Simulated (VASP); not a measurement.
Input:

```
CELL_PARAMETERS angstrom
      3.27152     0.00000     0.00000
     -1.63576     2.83322     0.00000
      0.00000     0.00000    19.62669
ATOMIC_POSITIONS crystal
  Mo 0.66667 0.33333 0.50000
  Se 0.33333 0.66667 0.58626
  Se 0.33333 0.66667 0.41374
```

Computed with PBEsol GGA, VASP's PBE PAW potentials (set 64) (plane waves; VASP). Numerical set-up: PREC = Normal, EDIFF = 1E-5, 400 eV cut-off, 12×12×1 Γ-centred mesh, Gaussian smearing of 0.050 eV, potentials Mo_sv Se.

Q: The ions and cell shape at fixed volume are relaxed. Predict the relaxed structure.

A: 
```
CELL_PARAMETERS angstrom
      3.26926     0.00000     0.00000
     -1.63463     2.83127     0.00000
      0.00000     0.00000    19.65383
ATOMIC_POSITIONS crystal
  Mo 0.66667 0.33333 0.50000
  Se 0.33333 0.66667 0.58472
  Se 0.33333 0.66667 0.41528
```

Q: How much energy does the relaxation gain?

A: The energy (σ→0) changes by -4.5 meV/atom, in 6 ionic steps.

The cell is a sheet with vacuum, built from MoSe2 (2H layered).
